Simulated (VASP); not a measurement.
# Ba2ZrTiO6 (P4/mmm) in VASP: single point with LDA

Aim: the single point of Ba2ZrTiO6 with LDA.

Program: VASP 6.6.1. These are calculated values, not measurements. Logs are shortened: lines on timing, memory, paths and dates and some standing lists are left out, and cuts for length are marked.

### Step 1. The crystal as given

The structure is tetragonal, space group P4/mmm (No. 123). The conventional cell has a = 4.059 Å, b = 4.059 Å, c = 8.050 Å, α = 90.00°, β = 90.00°, γ = 90.00°. Ba (site symmetry 4mm) has 12 O at 2.80 to 2.92 Å as nearest neighbours. Around O (site symmetry 4mm) lie 1 Ti at 1.92 Å and 1 Zr at 2.11 Å. O (site symmetry mmm) has 2 Ti at 2.03 Å as nearest neighbours. O (site symmetry mmm) is surrounded by 2 Zr at 2.03 Å. Ti (site symmetry 4/mmm) has 6 O at 1.92 to 2.03 Å as nearest neighbours. Zr (site symmetry 4/mmm) has 6 O at 2.03 to 2.11 Å as nearest neighbours.

The cell was built by a generator and needn't be a form met in nature.

### Step 2. Single point, LDA

INCAR

```
SYSTEM = Ba2ZrTiO6
ALGO = Normal
EDIFF = 1E-6
ENCUT = 520
ISIF = 2
ISMEAR = -1
LASPH = .True.
LCHARG = .False.
LREAL = .False.
LWAVE = .False.
NBANDS = 51
NELM = 100
PREC = Accurate
SIGMA = 0.02
```

KPOINTS

```
k-points
0
Gamma
  6 6 4
  0 0 0
```

POSCAR

```
Ba2ZrTiO6
1.0
    4.0592614862      0.0000000000      0.0000000000
    0.0000000000      4.0592614862      0.0000000000
    0.0000000000      0.0000000000      8.0500847247
Ba O Ti Zr
2 6 1 1
Direct
    0.0000000000      0.0000000000      0.1299203530
    0.0000000000      0.0000000000      0.6084863748
    0.5000000000      0.5000000000      0.1310679112
    0.5000000000      0.0000000000      0.3692033639
    0.0000000000      0.5000000000      0.3692033639
    0.5000000000      0.5000000000      0.6073388166
    0.5000000000      0.0000000000      0.8692033639
    0.0000000000      0.5000000000      0.8692033639
    0.5000000000      0.5000000000      0.3692033639
    0.5000000000      0.5000000000      0.8692033639
```

Potentials or basis: VASP PAW LDA potentials, release 64 (Ba_sv, O, Ti_sv, Zr_sv).

Launch:

```bash
cat potpaw_LDA.64/Ba_sv/POTCAR potpaw_LDA.64/O/POTCAR potpaw_LDA.64/Ti_sv/POTCAR potpaw_LDA.64/Zr_sv/POTCAR > POTCAR
mpirun -np 1 vasp_std > vasp.out
```

OUTCAR:

```text
SYSTEM = Ba2ZrTiO6
   EDIFF = 1E-6
   ENCUT = 520
   ISIF = 2
   ISMEAR = -1
   LASPH = .True.
   LREAL = .False.
   NELM = 100
   PREC = Accurate

 ion  position               nearest neighbor table
   1  0.000  0.000  0.130-   4 2.80   5 2.80   5 2.80   4 2.80   3 2.87   3 2.87   3 2.87   3 2.87
                             7 2.92   8 2.92   7 2.92   8 2.92   9 3.46   9 3.46   9 3.46   9 3.46
   2  0.000  0.000  0.608-   4 2.80   5 2.80   5 2.80   4 2.80   6 2.87   6 2.87   6 2.87   6 2.87
                             7 2.92   8 2.92   7 2.92   8 2.92   9 3.46   9 3.46   9 3.46   9 3.46
   3  0.500  0.500  0.131-   9 1.92  10 2.11   1 2.87   1 2.87   1 2.87   1 2.87
   4  0.500  0.000  0.369-   9 2.03   9 2.03   1 2.80   1 2.80   2 2.80   2 2.80
   5  0.000  0.500  0.369-   9 2.03   9 2.03   1 2.80   1 2.80   2 2.80   2 2.80
   6  0.500  0.500  0.607-   9 1.92  10 2.11   2 2.87   2 2.87   2 2.87   2 2.87
   7  0.500  0.000  0.869-  10 2.03  10 2.03   2 2.92   2 2.92   1 2.92   1 2.92
   8  0.000  0.500  0.869-  10 2.03  10 2.03   2 2.92   2 2.92   1 2.92   1 2.92
   9  0.500  0.500  0.369-   3 1.92   6 1.92   5 2.03   4 2.03   4 2.03   5 2.03   1 3.46   1 3.46
                             1 3.46   1 3.46   2 3.46   2 3.46   2 3.46   2 3.46
  10  0.500  0.500  0.869-   7 2.03   8 2.03   7 2.03   8 2.03   3 2.11   6 2.11   2 3.56   2 3.56
                             2 3.56   2 3.56   1 3.56   1 3.56   1 3.56   1 3.56

  LATTYP: Found a simple tetragonal cell.
 ALAT       =     4.0592614862
 C/A-ratio  =     1.9831402220

  Lattice vectors:

 A1 = (   4.0592614862,   0.0000000000,   0.0000000000)
 A2 = (   0.0000000000,   4.0592614862,   0.0000000000)
 A3 = (   0.0000000000,   0.0000000000,   8.0500847247)

Analysis of symmetry for initial positions (statically):
=====================================================================
 Subroutine PRICEL returns:
 Original cell was already a primitive cell.

 Routine SETGRP: Setting up the symmetry group for a
 simple tetragonal supercell.

 Subroutine GETGRP returns: Found 16 space group operations
 (whereof  8 operations were pure point group operations)
 out of a pool of 16 trial point group operations.

The static configuration has the point symmetry C_4v.
 The point group associated with its full space group is D_4h.

Analysis of symmetry for dynamics (positions and initial velocities):
=====================================================================
 Subroutine PRICEL returns:
 Original cell was already a primitive cell.

 Routine SETGRP: Setting up the symmetry group for a
 simple tetragonal supercell.

 Subroutine GETGRP returns: Found 16 space group operations
 (whereof  8 operations were pure point group operations)
 out of a pool of 16 trial point group operations.

The dynamic configuration has the point symmetry C_4v.
 The point group associated with its full space group is D_4h.

 Subroutine INISYM returns: Found 16 space group operations
 (whereof  8 operations are pure point group operations),
 and found     1 'primitive' translations

----------------------------------------------------------------------------------------

                                     Primitive cell

  volume of cell :     132.6461

  direct lattice vectors                    reciprocal lattice vectors
     4.059261486  0.000000000  0.000000000     0.246350230  0.000000000  0.000000000
     0.000000000  4.059261486  0.000000000     0.000000000  0.246350230  0.000000000
     0.000000000  0.000000000  8.050084725     0.000000000  0.000000000  0.124222295

  length of vectors
     4.059261486  4.059261486  8.050084725     0.246350230  0.246350230  0.124222295

  position of ions in fractional coordinates (direct lattice)
     0.000000000  0.000000000  0.129920353
     0.000000000  0.000000000  0.608486375
     0.500000000  0.500000000  0.131067911
     0.500000000  0.000000000  0.369203364
     0.000000000  0.500000000  0.369203364
     0.500000000  0.500000000  0.607338817
     0.500000000  0.000000000  0.869203364
     0.000000000  0.500000000  0.869203364
     0.500000000  0.500000000  0.369203364
     0.500000000  0.500000000  0.869203364

  ion indices of the primitive-cell ions
   primitive index   ion index
                 1           1
                 2           2
                 3           3
                 4           4
                 5           5
                 6           6
                 7           7
                 8           8
                 9           9
                10          10

----------------------------------------------------------------------------------------

 KPOINTS: k-points

Automatic generation of k-mesh.
 Grid dimensions read from file:
 generate k-points for:    6    6    4

 Generating k-lattice:

  Cartesian coordinates                     Fractional coordinates (reciprocal lattice)
     0.041058372  0.000000000  0.000000000     0.166666667  0.000000000  0.000000000
     0.000000000  0.041058372  0.000000000     0.000000000  0.166666667  0.000000000
     0.000000000  0.000000000  0.031055574     0.000000000  0.000000000  0.250000000

  Length of vectors
     0.041058372  0.041058372  0.031055574

  Shift w.r.t. Gamma in fractional coordinates (k-lattice)
     0.000000000  0.000000000  0.000000000

 Subroutine IBZKPT returns following result:
 ===========================================

 Found     30 irreducible k-points:

 Following reciprocal coordinates:
            Coordinates               Weight
  0.000000  0.000000  0.000000      1.000000
  0.166667  0.000000  0.000000      4.000000
  0.333333  0.000000  0.000000      4.000000
  0.500000  0.000000  0.000000      2.000000
  0.166667  0.166667  0.000000      4.000000
  0.333333  0.166667  0.000000      8.000000
[... 16 lines left out ...]
  0.333333  0.000000  0.500000      4.000000
  0.500000  0.000000  0.500000      2.000000
 [... further k-points ...]
   k-points           NKPTS =     30   k-points in BZ     NKDIM =     30   number of bands    NBANDS=     51
   number of dos      NEDOS =    301   number of ions     NIONS =     10
   total plane-waves  NPLWV =  54000
   dimension x,y,z NGX =    30 NGY =   30 NGZ =   60
   dimension x,y,z NGXF=    60 NGYF=   60 NGZF=  120
   ions per type =               2   6   1   1
   NGX,Y,Z   is equivalent  to a cutoff of  12.29, 12.29, 12.39 a.u.
   NGXF,Y,Z  is equivalent  to a cutoff of  24.57, 24.57, 24.78 a.u.
 SYSTEM =  Ba2ZrTiO6
   PREC   = accura    normal or accurate (medium, high low for compatibility)
   ISTART =      0    job   : 0-new  1-cont  2-samecut
   ICHARG =      2    charge: 1-file 2-atom 10-const
   ISPIN  =      1    spin polarized calculation?
   LNONCOLLINEAR =      F non collinear calculations
   LSORBIT =      F    spin-orbit coupling
   LASPH  =      T    aspherical Exc in radial PAW
   ENCUT  =  520.0 eV  38.22 Ry    6.18 a.u.   7.55  7.55 14.97*2*pi/ulx,y,z
   NELM   =    100;   NELMIN=  2; NELMDL= -5     # of ELM steps
   EDIFF  = 0.1E-05   stopping-criterion for ELM
   LREAL  =      F    real-space projection
   EDIFFG = 0.1E-04   stopping-criterion for IOM
   NSW    =      0    number of steps for IOM
   IBRION =     -1    ionic relax: 0-MD 1-quasi-New 2-CG
   NFREE  =      0    steps in history (QN), initial steepest desc. (CG)
   ISIF   =      2    stress and relaxation
   ISYM   =      2    0-nonsym 1-usesym 2-fastsym
   POTIM  = 0.5000    time-step for ionic-motion
   TEBEG  =    0.0;   TEEND  =   0.0 temperature during run
   PSTRESS=    0.0 pullay stress
   NELECT =      80.0000    total number of electrons
   NUPDOWN=      -1.0000    fix difference up-down
   EMIN   =  10.00;   EMAX   =-10.00  energy-range for DOS
   EFERMI =   0.00;   METHOD = LEGACY
   ISMEAR =    -1;   SIGMA  =   0.02  broadening in eV -4-tet -1-fermi 0-gaus
   EFERMI_NEDOS =   21; number of points for ismear=-14 and -15
   IALGO  =     38    algorithm
   IMIX   =      4    mixing-type and parameters
     AMIX     =   0.40;   BMIX     =  1.00
     AMIX_MAG =   1.60;   BMIX_MAG =  1.00
  volume/ion in A,a.u.               =      13.26        89.51
  Fermi-wavevector in a.u.,A,eV,Ry     =   1.383163  2.613799 26.029844  1.913140
  Thomas-Fermi vector in A             =   2.507786
   LORBIT       =      0    0 simple, 1 ext, 2 COOP (PROOUT), +10 PAW based schemes
   GGA     = CA    functional components
   LHFCALC =     F    Hartree Fock is set to
   AEXX    =    0.0000 exact exchange contribution
   IVDW    =     0    specifies the selected vdW correction
   LEPSILON=     F    determine dielectric tensor
   LRPA    =     F    only Hartree local field effects (RPA)
 non-spin polarized calculation
  energy-cutoff  :      520.00
  volume of cell :      132.65
 maximum number of plane-waves:      3590
   NGX = 15   NGY = 15   NGZ = 29

 number of electron      79.9999968 magnetization

 Free energy of the ion-electron system (eV)
  ---------------------------------------------------
  ext. energy  EPLUGINS =         0.00000000
  ---------------------------------------------------
  free energy    TOTEN  =       -89.72654030 eV

  energy without entropy =      -89.72654030  energy(sigma->0) =      -89.72654030

 E-fermi :   4.3900     XC(G=0): -11.6617

 val. band max:        3.7986515361   @ k =   0.5000   0.5000   0.0000
 cond. band min:       5.6148837281   @ k =   0.0000   0.0000   0.0000
 fundamental gap:      1.8162321920
 Fermi energy:         4.3900481796

 k-point     1 :       0.0000    0.0000    0.0000
  band No.  band energies     occupation
      1     -51.8856      2.00000
      2     -42.6709      2.00000
      3     -28.5658      2.00000
      4     -28.5082      2.00000
      5     -28.5082      2.00000
      6     -21.3182      2.00000
[... 43 lines left out ...]
     50       8.9181      0.00000
     51      10.5178      0.00000

 k-point     2 :       0.1667    0.0000    0.0000
  band No.  band energies     occupation
      1     -51.8853      2.00000
      2     -42.6695      2.00000
      3     -28.5652      2.00000
      4     -28.5197      2.00000
      5     -28.5078      2.00000
      6     -21.2904      2.00000
[... 1180 lines left out ...]
 k-point    24 :       0.5000    0.0000    0.5000
  band No.  band energies     occupation
      1     -51.8847      2.00000
      2     -42.6652      2.00000
      3     -28.5629      2.00000
      4     -28.5539      2.00000
      5     -28.5064      2.00000
      6     -21.5435      2.00000
[... 43 lines left out ...]
     50      11.2270      0.00000
     51      11.6687      0.00000

 [... further k-points ...]
[... 5 lines left out ...]
  --------------------------------------------------------------------------------------
  -------------------------------------------------------------------------------------
  Total        1.5709328      1.5709328      1.6115647      0.0000000      0.0000000      0.0000000
  in kB       18.9746464     18.9746464     19.4654215      0.0000000      0.0000000      0.0000000
  external PRESSURE =      19.1382381 kB  Pullay stress =       0.0000000 kB

 VOLUME and BASIS-vectors are now :
 -----------------------------------------------------------------------------
  energy-cutoff  :      520.00
  volume of cell :      132.65
      direct lattice vectors                 reciprocal lattice vectors
     4.059261486  0.000000000  0.000000000     0.246350230  0.000000000  0.000000000
     0.000000000  4.059261486  0.000000000     0.000000000  0.246350230  0.000000000
     0.000000000  0.000000000  8.050084725     0.000000000  0.000000000  0.124222295

 POSITION                                       TOTAL-FORCE (eV/Angst)
 -----------------------------------------------------------------------------------
      0.00000      0.00000      1.04587         0.000000      0.000000     -0.058967
      0.00000      0.00000      4.89837         0.000000      0.000000      0.058967
      2.02963      2.02963      1.05511         0.000000      0.000000     -0.035394
      2.02963      0.00000      2.97212         0.000000      0.000000      0.000000
      0.00000      2.02963      2.97212         0.000000     -0.000000      0.000000
      2.02963      2.02963      4.88913        -0.000000     -0.000000      0.035394
      2.02963      0.00000      6.99716         0.000000     -0.000000      0.000000
      0.00000      2.02963      6.99716         0.000000      0.000000      0.000000
      2.02963      2.02963      2.97212         0.000000     -0.000000      0.000000
      2.02963      2.02963      6.99716         0.000000      0.000000      0.000000
 -----------------------------------------------------------------------------------
    total drift:                                0.000000      0.000000     -0.000079

  FREE ENERGIE OF THE ION-ELECTRON SYSTEM (eV)
  ---------------------------------------------------
  free  energy   TOTEN  =       -89.7265402995 eV

  energy  without entropy=      -89.7265402995  energy(sigma->0) =      -89.72654030
```

Wall time 2.7 min (1 thread of Intel Xeon 6975P-C (Granite Rapids), shared host); peak memory 0.31 GiB.

Results:

```yaml
Free_energy: -89.7265 eV
Pressure: 1.9 GPa
Largest_force: 0.059 eV/Å
Band_gap_on_the_k_mesh: 1.82 eV, indirect (least direct gap 1.97 eV)
```

Forces in eV/Å, atoms in the order of the input:
```
Ba   0.000  0.000 -0.059
Ba   0.000  0.000  0.059
O    0.000  0.000 -0.035
O    0.000  0.000  0.000
O    0.000  0.000  0.000
O    0.000  0.000  0.035
O    0.000  0.000  0.000
O    0.000  0.000  0.000
Ti   0.000  0.000  0.000
Zr   0.000  0.000  0.000
```

Caveat: spin-orbit coupling is left out, which moves the levels of the heavy elements. A k mesh can miss the band edges.
